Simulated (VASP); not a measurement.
Set up this calculation in VASP 6.6.1, as the native input.

| Property | Result |
| --- | --- |
| Task | single point |
| Functional | PBE |
| Dispersion | D3(BJ) |
| Potentials or basis | VASP PAW PBE potentials, release 64 (B, Bi_d, F) |
| Cutoff | 520 eV |
| k mesh | 12 × 12 × 1 |
| Occupations | gaussian, width 0.01 eV |
| Spin | no spin polarisation |
| Dipole correction | yes |
| Further INCAR settings | ALGO = Fast; EDIFF = 1e-06; NBANDS = 24 |

The structure of BiBF2 lies in POSCAR:

```
BiBF2
1.0
    4.0848147690      0.0000000000      0.0000000000
   -2.0424073845      3.5375533597      0.0000000000
    0.0000000000      0.0000000000     32.0000000000
B Bi F
1 1 2
Direct
    0.3333333333      0.6666666667      0.5103731969
    0.6666666667      0.3333333333      0.4896281635
    0.3333333333      0.6666666667      0.5534181523
    0.6666666667      0.3333333333      0.4265804873
```

The cell was built by a generator and needn't be a form met in nature.

These files were run (other wordings do the same):

INCAR

```
SYSTEM = BiBF2
ALGO = Fast ; DIPOL = 0.5 0.5 0.495
EDIFF = 1E-6 ; ENCUT = 520
GGA = PE ; IDIPOL = 3
ISIF = 2 ; ISMEAR = 0
IVDW = 12 ; LASPH = .True.
LCHARG = .False. ; LDIPOL = .True.
LREAL = .False. ; LWAVE = .False.
NBANDS = 24 ; NELM = 100
PREC = Accurate ; SIGMA = 0.01
```

KPOINTS

```
k-points
0
Gamma
  12 12 1
  0 0 0
```

Potentials or basis: VASP PAW PBE potentials, release 64 (B, Bi_d, F).

Command:

```console
$ cat potpaw_PBE.64/B/POTCAR potpaw_PBE.64/Bi_d/POTCAR potpaw_PBE.64/F/POTCAR > POTCAR
$ mpirun -np 1 vasp_std > vasp.out
```

Results of the run:

* Largest force: 0.216 eV/Å
* Band gap on the k mesh: 0.11 eV, direct
* Dispersion energy per atom: -0.089 eV

Caveat: spin-orbit coupling is left out, which as a rule narrows the gap of such compounds by several tenths of an eV.

Run time: 5.7 min on 1 thread of Intel(R) Xeon(R) Platinum 8559C (Emerald Rapids), on a shared host, peak memory 0.6 GiB.
